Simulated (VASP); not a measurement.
Consider the following.

```xyz
8
Lattice="6.6258 0.0000 0.0000 0.0000 4.6851 0.0000 0.0000 0.0000 24.6605" Properties=species:S:1:pos:R:3 pbc="T T T"
Ag     6.2209     0.0000    15.1354
Ag     3.5095     2.3426    13.6353
Ag     0.1967     0.0000    11.0251
Ag     2.9080     2.3426     9.5251
I      1.8089     0.0000    13.4409
I      5.0251     2.3426    16.0163
I      1.7122     0.0000     8.6442
I      5.1217     2.3426    11.2195
```

Calculation: PBE GGA, VASP's PBE PAW potentials (set 64) (plane waves; VASP). Settings: PREC = Normal, 400 eV cut-off, 3×4×1 Γ-centred mesh, Gaussian smearing of 0.050 eV, potentials Ag I.

Unless said otherwise, spin-orbit coupling is left out, though it shifts the bands of the heavy elements here.

**Question.** Estimate the energy per atom (σ→0), band gap (on the k-mesh) with the smallest direct gap where there is one.

**Answer.** 
The band gap (on the k-mesh) is 1.83 eV and the smallest direct gap (on the k-mesh) is 1.83 eV. The energy per atom (σ→0) comes out as -2.359 eV/atom.

Total energies compare only between runs with the same potentials, cut-off and functional.

The cell is a thin slab with vacuum, built from AgI (zinc blende, whereas wurtzite is the usual form): (110) face.
